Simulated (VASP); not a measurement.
# SiBrCl₃: training a force field on the fly

SiBrCl₃, molecule in box, 5 atoms in the cell. PBE, machine-learned force field trained on the fly; PAW potentials Cl, Si, Br (PBE set).

## Input

INCAR.step1:
```
SYSTEM = SiBrCl3
PREC     = Normal         ! precision mode
ENCUT    = 260            ! plane-wave cutoff, eV
EDIFF    = 1E-5           ! SCF threshold, eV
LREAL    = .False.        ! projectors in reciprocal space
ALGO     = Fast           ! electronic algorithm
NELMIN   = 4            
NELM     = 100            ! most SCF steps
ISYM     = 0            
ISMEAR   = 0              ! smearing method
SIGMA    = 0.05           ! smearing width, eV
LWAVE    = .False.        ! write WAVECAR
LCHARG   = .False.        ! write CHGCAR
IBRION   = 0              ! ionic algorithm
ISIF     = 2              ! what is computed and relaxed
TEBEG    = 300          
POTIM    = 0.7            ! step
RANDOM_SEED= 934012 0 0   
MDALGO   = 1            
ANDERSEN_PROB= 0.1          
NSW      = 160            ! ionic steps
ML_LMLFF = .True.       
ML_MODE  = train        
ML_CTIFOR= 1E-6         
ML_WTSIF = 1E-10        
ML_NMDINT= 1            
ML_ICRITERIA= 0             
```

INCAR.step2, as INCAR.step1 but for:
```
- TEBEG = 300
- RANDOM_SEED = 934012 0 0
- MDALGO = 1
- ANDERSEN_PROB = 0.1
- NSW = 160
- ML_CTIFOR = 1E-6
- ML_NMDINT = 1
- ML_ICRITERIA = 0
+ TEBEG = 180
+ RANDOM_SEED = 927560 0 0
+ MDALGO = 3
+ LANGEVIN_GAMMA = 10 10 10
+ NSW = 2500
+ TEEND = 375
+ ML_CTIFOR = 0.02
+ ML_NMDINT = 2
```

INCAR.step3:
```
SYSTEM = SiBrCl3
PREC     = Normal         ! precision mode
ENCUT    = 260            ! plane-wave cutoff, eV
EDIFF    = 1E-5           ! SCF threshold, eV
LREAL    = .False.        ! projectors in reciprocal space
ALGO     = Fast           ! electronic algorithm
NELMIN   = 4            
NELM     = 100            ! most SCF steps
ISYM     = 0            
ISMEAR   = 0              ! smearing method
SIGMA    = 0.05           ! smearing width, eV
LWAVE    = .False.        ! write WAVECAR
LCHARG   = .False.        ! write CHGCAR
ML_LMLFF = .True.       
ML_MODE  = refit        
ML_WTSIF = 1E-10         
```

INCAR.step4:
```
SYSTEM = SiBrCl3
PREC     = Normal         ! precision mode
ENCUT    = 260            ! plane-wave cutoff, eV
ISYM     = 0            
ISMEAR   = 0              ! smearing method
SIGMA    = 0.05           ! smearing width, eV
LWAVE    = .False.        ! write WAVECAR
LCHARG   = .False.        ! write CHGCAR
ML_LMLFF = .True.       
ML_MODE  = run          
NWRITE   = 2            
IBRION   = -1             ! ionic algorithm
NSW      = 0              ! ionic steps
```

INCAR.step5:
```
SYSTEM = SiBrCl3
PREC     = Normal         ! precision mode
ENCUT    = 260            ! plane-wave cutoff, eV
EDIFF    = 1E-5           ! SCF threshold, eV
LREAL    = .False.        ! projectors in reciprocal space
ALGO     = Fast           ! electronic algorithm
NELMIN   = 4            
NELM     = 100            ! most SCF steps
ISYM     = 0            
ISMEAR   = 0              ! smearing method
SIGMA    = 0.05           ! smearing width, eV
LWAVE    = .False.        ! write WAVECAR
LCHARG   = .False.        ! write CHGCAR
```

INCAR.step6:
```
SYSTEM = SiBrCl3
PREC     = Normal         ! precision mode
ENCUT    = 260            ! plane-wave cutoff, eV
ISYM     = 0            
ISMEAR   = 0              ! smearing method
SIGMA    = 0.05           ! smearing width, eV
LWAVE    = .False.        ! write WAVECAR
LCHARG   = .False.        ! write CHGCAR
ML_LMLFF = .True.       
ML_MODE  = run          
NWRITE   = 0            
IBRION   = 2              ! ionic algorithm
NSW      = 300            ! ionic steps
EDIFFG   = -2E-4          ! ionic threshold
ISIF     = 2              ! what is computed and relaxed
```

INCAR.step9, as INCAR.step6 but for:
```
- IBRION = 2
- NSW = 300
- EDIFFG = -2E-4
- ISIF = 2
+ IBRION = 5
+ NFREE = 2
+ POTIM = 0.01
+ NSW = 1
```

KPOINTS:
```
k-points
0
Gamma
  1 1 1
```

POSCAR.step1:
```
SiBrCl3
1.0
    9.0000000000      0.0000000000      0.0000000000
    0.0000000000      9.5000000000      0.0000000000
    0.0000000000      0.0000000000      9.5000000000
Cl Si Br
3 1 1
Direct
    0.3827444500      0.4299157900      0.6702315800
    0.6653444500      0.3309157900      0.4722526400
    0.3346555500      0.3781263200      0.3297684200
    0.4778888900      0.4483473700      0.4781473700
    0.5324444500      0.6690842100      0.4376526400
```

Commands (each step's output is kept before the next begins):
```
cat potpaw_PBE.64/Cl/POTCAR potpaw_PBE.64/Si/POTCAR potpaw_PBE.64/Br/POTCAR > POTCAR
cp INCAR.step1 INCAR
cp POSCAR.step1 POSCAR
mpirun -np 4 vasp_gam > vasp.out
cp ML_ABN ../ML_AB
cp CONTCAR POSCAR
cp ../ML_AB ML_AB
cp INCAR.step2 INCAR
mpirun -np 4 vasp_gam > vasp.out
cp ML_ABN ../ML_AB
cp CONTCAR POSCAR
cp ../ML_AB ML_AB
cp INCAR.step3 INCAR
mpirun -np 4 vasp_gam > vasp.out
cp ML_FFN ../ML_FF
cp ../ML_FF ML_FF
rm ML_AB
cp INCAR.step4 INCAR
mpirun -np 4 vasp_gam > vasp.out
cp INCAR.step5 INCAR
mpirun -np 4 vasp_gam > vasp.out
cp INCAR.step6 INCAR
cp POSCAR.step1 POSCAR
mpirun -np 4 vasp_gam > vasp.out
cp CONTCAR ../POSCAR.min
cp CONTCAR POSCAR
cp INCAR.step5 INCAR
mpirun -np 4 vasp_gam > vasp.out
cp INCAR.step4 INCAR
mpirun -np 4 vasp_gam > vasp.out
cp INCAR.step9 INCAR
mpirun -np 4 vasp_gam > vasp.out
# HESSEMAT: energy, positions and Cartesian Hessian from this step
cp HESSEMAT ../HESSEMAT
```

## Result

- Force error of the fit (eV/Å): 0.003
- Energy error of the fit (eV/atom): 0.0001
- DFT steps: 165

The training runs are MD at 180 to 375 K, 1.9 ps in all.

Between the last frame of the training run and the structure relaxed on the force field, the force field gives 0.091 eV and DFT 0.092 eV.

ML_LOGFILE.step1:
```
# STATUS This line describes the overall status of each step.
# STATUS
# STATUS nstep ..... MD time step or input structure counter
# STATUS state ..... One-word description of step action
# STATUS             - "accurate"  (1) : Errors are low, force field is used
# STATUS             - "threshold" (2) : Errors exceeded threshold, structure is sampled from ab initio
# STATUS             - "learning"  (3) : Stored configurations are used for training force field
# STATUS             - "critical"  (4) : Errors are high, ab initio sampling and learning is enforced
# STATUS             - "predict"   (5) : Force field is used in prediction mode only, no error checking
# STATUS             - "predfast"  (6) : Prediction mode only, no error checking, no error estimates
# STATUS             - "interval"  (7) : Errors exceeded threshold, but too close to last sampling (ML_NMDINT)
# STATUS is ........ Integer representation of above one-word description (integer in parenthesis)
# STATUS doabin .... Perform ab initio calculation (T/F)
# STATUS iff ....... Force field available (T/F, False after startup hints to possible convergence problems)
[... 34 lines left out ...]
BEEF                  157   2.52245430E-06   1.37108026E-03   6.62508164E-04   1.00000000E-06   6.64245524E-02   3.43542284E-02
BEEF                  158   2.53439154E-06   1.36318652E-03   6.57860302E-04   1.00000000E-06   6.62339377E-02   3.45581582E-02
BEEF                  159   2.61429174E-06   1.36881843E-03   6.66061466E-04   1.00000000E-06   6.00343493E-02   3.25464049E-02
BEEF                  160   2.59259371E-06   1.38417938E-03   6.63328401E-04   1.00000000E-06   6.60713938E-02   3.47145027E-02
ERR                   157   5.05446577E-05   3.94345399E-03   1.70747218E+00
ERR                   158   5.16319419E-05   3.94017025E-03   1.70899263E+00
ERR                   159   5.23317854E-05   4.03947395E-03   1.59202715E+00
ERR                   160   5.29650038E-05   3.96714207E-03   1.71608925E+00
```

ML_LOGFILE.step2:
```
# STATUS This line describes the overall status of each step.
# STATUS
# STATUS nstep ..... MD time step or input structure counter
# STATUS state ..... One-word description of step action
# STATUS             - "accurate"  (1) : Errors are low, force field is used
# STATUS             - "threshold" (2) : Errors exceeded threshold, structure is sampled from ab initio
# STATUS             - "learning"  (3) : Stored configurations are used for training force field
# STATUS             - "critical"  (4) : Errors are high, ab initio sampling and learning is enforced
# STATUS             - "predict"   (5) : Force field is used in prediction mode only, no error checking
# STATUS             - "predfast"  (6) : Prediction mode only, no error checking, no error estimates
# STATUS             - "interval"  (7) : Errors exceeded threshold, but too close to last sampling (ML_NMDINT)
# STATUS is ........ Integer representation of above one-word description (integer in parenthesis)
# STATUS doabin .... Perform ab initio calculation (T/F)
# STATUS iff ....... Force field available (T/F, False after startup hints to possible convergence problems)
[... 31 lines left out ...]
SPRSC                2299       165       165 Cl        43        42 Si        16        15 Br        19        18
BEEF                 2497   2.50095260E-05   4.71860547E-03   2.04505208E-03   2.00000000E-02   6.41166057E-02   3.47573293E-02
BEEF                 2498   2.44786469E-05   4.65588456E-03   2.01727697E-03   2.00000000E-02   6.41718017E-02   3.46876589E-02
BEEF                 2499   2.40209721E-05   4.60320983E-03   1.99365721E-03   2.00000000E-02   6.42260903E-02   3.46323951E-02
BEEF                 2500   2.35098854E-05   4.54808395E-03   1.96609927E-03   2.00000000E-02   6.42836700E-02   3.45721698E-02
ERR                     0   5.30136330E-05   3.96200962E-03   1.71723525E+00
ERR                  2299   7.40591825E-05   4.11667035E-03   1.59767342E+00
```

ML_LOGFILE.step3:
```
# STATUS This line describes the overall status of each step.
# STATUS
# STATUS nstep ..... MD time step or input structure counter
# STATUS state ..... One-word description of step action
# STATUS             - "accurate"  (1) : Errors are low, force field is used
# STATUS             - "threshold" (2) : Errors exceeded threshold, structure is sampled from ab initio
# STATUS             - "learning"  (3) : Stored configurations are used for training force field
# STATUS             - "critical"  (4) : Errors are high, ab initio sampling and learning is enforced
# STATUS             - "predict"   (5) : Force field is used in prediction mode only, no error checking
# STATUS             - "predfast"  (6) : Prediction mode only, no error checking, no error estimates
# STATUS             - "interval"  (7) : Errors exceeded threshold, but too close to last sampling (ML_NMDINT)
# STATUS is ........ Integer representation of above one-word description (integer in parenthesis)
# STATUS doabin .... Perform ab initio calculation (T/F)
# STATUS iff ....... Force field available (T/F, False after startup hints to possible convergence problems)
[... 20 lines left out ...]
# BEEF bee_ave_stress ... Bayesian error estimate of stresses (average) (kB)
# BEEF              nstep       bee_energy    bee_max_force    bee_ave_force        threshold   bee_max_stress   bee_ave_stress
# BEEF                  2                3                4                5                6                7                8
# SPRSC This line shows the results of sparsification regarding the number
# SPRSC of reference structures and local reference configurations.
# SPRSC
STATUS                  0  learning  3      T      F         0         0
STATUS                  1  accurate  1      F      T         1         1
SPRSC                   0       165       165 Cl        42        42 Si        15        15 Br        18        18
ERR                     0   5.73135135E-05   3.23319188E-03   1.75251758E+00
```

VASP 6.6.1 took 172 s on 4 cores (Intel Xeon Platinum 8124M @ 3.00GHz (Skylake/Cascade Lake)), a shared host.
